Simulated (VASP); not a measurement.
The input files of a VASP run:

### POSCAR
```
SrO
1
    0.0000000000     2.5893833231     2.5893833231
    2.6023952996     0.0000000000     2.5893833231
    2.6023952996     2.5893833231     0.0000000000
Sr O
1 1
Direct
  0.0000000000   0.0000000000   0.0000000000
  0.5000000000   0.5000000000   0.5000000000
```

### INCAR
```
SYSTEM=SrO
PREC=Accurate; ENCUT=600; LREAL=.FALSE.
LASPH=.TRUE.
EDIFF=1E-7; NELM=100; ALGO=Normal
LMAXMIX=4
ISMEAR=0; SIGMA=0.05
GGA=PE
ISIF=2
LWAVE=.FALSE.; LCHARG=.FALSE.
```

File KPOINTS:
```
Automatic mesh
0
gamma
8 8 8
0 0 0
```

POTCAR, in this order: Sr_sv O (PBE.64 set). Program: vasp_std.

Problem. Write an equivalent input for Quantum ESPRESSO's pw.x.

Solution. One equivalent input (not run):
```
&CONTROL
  calculation = 'scf'
  pseudo_dir = './pseudo'
  outdir = './out'
  tprnfor = .true.
  tstress = .true.
/
&SYSTEM
  ibrav = 0
  nat = 2
  ntyp = 2
  ecutwfc = 84
  occupations = 'smearing'
  smearing = 'gaussian'
  degauss = 0.003675
  input_dft = 'pbe'
/
&ELECTRONS
  conv_thr = 7.3e-09
  electron_maxstep = 100
/
ATOMIC_SPECIES
  Sr 87.620 Sr.upf
  O 15.999 O.upf
CELL_PARAMETERS angstrom
     0.0000000    2.5893833    2.5893833
     2.6023953    0.0000000    2.5893833
     2.6023953    2.5893833    0.0000000
ATOMIC_POSITIONS crystal
  Sr   0.0000000  0.0000000  0.0000000
  O    0.5000000  0.5000000  0.5000000
K_POINTS automatic
  8 8 8 0 0 0
```
The two are equivalent in intent, not identical: the potentials are each code's own (VASP's PAW set, PseudoDojo norm-conserving files in pw.x), so ENCUT and ecutwfc are chosen apart and not converted; conv_thr bounds pw.x's estimated SCF error, while EDIFF bounds the energy change between steps.

The compound is SrO in the rock salt structure. This cell was strained or had an atom moved on purpose.
